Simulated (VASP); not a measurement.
VASP runs on HfNi (space group P1) share one base input (PBEsol GGA, plane waves, VASP's PBE PAW potentials (set 64)) and change the settings named in each case.

### INCAR
```
ALGO=Normal
EDIFF=1E-6
ENCUT=300
GGA=PS
ISIF=2
ISMEAR=-1
LASPH=.TRUE.
LCHARG=.FALSE.
LMAXMIX=6
LREAL=.FALSE.
LWAVE=.FALSE.
NELM=100
PREC=Accurate
SIGMA=0.1
SYSTEM=HfNi
```

### KPOINTS
```
kpoints
0
G
6 6 5
0 0 0
```

**POSCAR**
```
HfNi
1.0
  1.6009300000  -4.9169400000   0.0000000000
  1.6009300000   4.9169400000   0.0000000000
  0.0000000000   0.0000000000   4.0348900000
Hf Ni
2 2
Cart
  1.5999358225  -3.5392674983   3.0068363420
  1.6138350967   3.5200324291   1.0053937157
  1.5777885568  -0.8251952894   3.0502275491
  1.6121621249   0.8444254417   1.0073223932
```

POTCAR, in this order: Hf_pv Ni (PBE.64 set). Program: vasp_std.

```csv
change,E(σ→0) (eV/atom),pressure (GPa),largest force (eV/Å),−TS (eV)
base run,-8.8466,-2.97,0.297,-0.0849
"GGA removed, POTCAR Hf_pv Ni (LDA.64 set)",-9.1674,…,…,…
"GGA_COMPAT = .FALSE., LNONCOLLINEAR = .TRUE., LSORBIT = .TRUE., MAGMOM = 0.0 0.0 0.0 0.0 0.0 0.0 0.0 0.0 0.0 0.0 0.0 0.0, program vasp_ncl",-9.1948,-3.27,0.298,-0.0854
KPOINTS 4×4×3 Γ-centred mesh,-8.8603,-3.16,0.299,-0.0822
```

Some entries are withheld; supply them.

- GGA removed, POTCAR Hf_pv Ni (LDA.64 set), pressure (GPa): -7.66
- GGA removed, POTCAR Hf_pv Ni (LDA.64 set), largest force (eV/Å): 0.361
- GGA removed, POTCAR Hf_pv Ni (LDA.64 set), −TS (eV): -0.0853

Energies of different potentials or functionals have different zeros.  Unless said otherwise, spin-orbit coupling is left out, though it shifts the bands of the heavy elements here. At 300 eV the pressure can carry a Pulay error.

Left out are runs that ran out of time, are held back, or changed the cell or the kind of run, fixed moments of cells without a moment, rows past the twelfth, gaps on odd meshes, pressures of charged cells and columns that move by less than the noise.

The structure comes from a computed database's HfNi entry; how it stands against other phases isn't given here. The cell was not relaxed at this level, its atoms were moved at random.
